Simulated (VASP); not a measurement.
Computed with LDA (Ceperley-Alder, Perdew-Zunger), VASP's LDA PAW potentials (set 64) (plane waves; VASP 6.6.1).

A VASP calculation is set up with these files.

KPOINTS:
```
Automatic
0
Gamma
  4 4 4
0 0 0
```

POSCAR:
```
CsSnI3
1
    6.0249403238     0.0000000000    -0.0000000000
   -0.0000000000     6.0249403238    -0.0000000000
    0.0000000000     0.0000000000     6.0249403238
Cs Sn I
1 1 3
Direct
  0.0000000000   0.0000000000   0.0000000000
  0.5000000000   0.5000000000   0.5000000000
  0.5000000000   0.0000000000   0.5000000000
  0.0000000000   0.5000000000   0.5000000000
  0.5000000000   0.5000000000   0.0000000000
```

**INCAR**
```
ALGO = Normal
EDIFF = 1E-6
EDIFFG = -0.02
ENCUT = 500
IBRION = 2
ISIF = 3
ISMEAR = 0
LASPH = T
LCHARG = F
LMAXMIX = 4
LREAL = F
LWAVE = F
NELM = 100
NSW = 40
PREC = Accurate
SIGMA = 0.05
SYSTEM = CsSnI3
```

POTCAR, in this order: Cs_sv Sn_d I (LDA.64 set). Program: vasp_std.

Unless said otherwise, spin-orbit coupling is left out, though it shifts the bands of the heavy elements here.

**Question.** What does the run give for the energy per atom (σ→0), volume per atom, band gap (on the k-mesh)?

**Answer.** 
- energy per atom (σ→0): -3.201 eV/atom
- band gap (on the k-mesh): none (metal, semimetal or under 0.01 eV)
- volume per atom: 44.22 Å³/atom

**OSZICAR**
```
...
DAV:   1    -0.160426061739E+02   -0.37854E-01   -0.76816E-01   644   0.813E+00    0.102E+00
DAV:   2    -0.160145307548E+02    0.28075E-01   -0.50342E-02   658   0.214E+00    0.435E-01
DAV:   3    -0.160075343275E+02    0.69964E-02   -0.20897E-02   690   0.118E+00    0.162E-01
DAV:   4    -0.160072865476E+02    0.24778E-03   -0.55521E-04   572   0.159E-01    0.138E-01
DAV:   5    -0.160071582855E+02    0.12826E-03   -0.21813E-04   746   0.121E-01    0.349E-02
DAV:   6    -0.160071518166E+02    0.64689E-05   -0.42121E-05   662   0.633E-02    0.620E-03
DAV:   7    -0.160071515268E+02    0.28979E-06   -0.14199E-06   360   0.750E-03
   2 F= -.16007152E+02 E0= -.16006547E+02  d E =-.239975E-02
```

The compound is CsSnI3 in the cubic perovskite structure, the ideal cubic form; the compound distorts at low or room temperature. This run relaxes it. Symmetry was kept, so distortions that lower it aren't found.
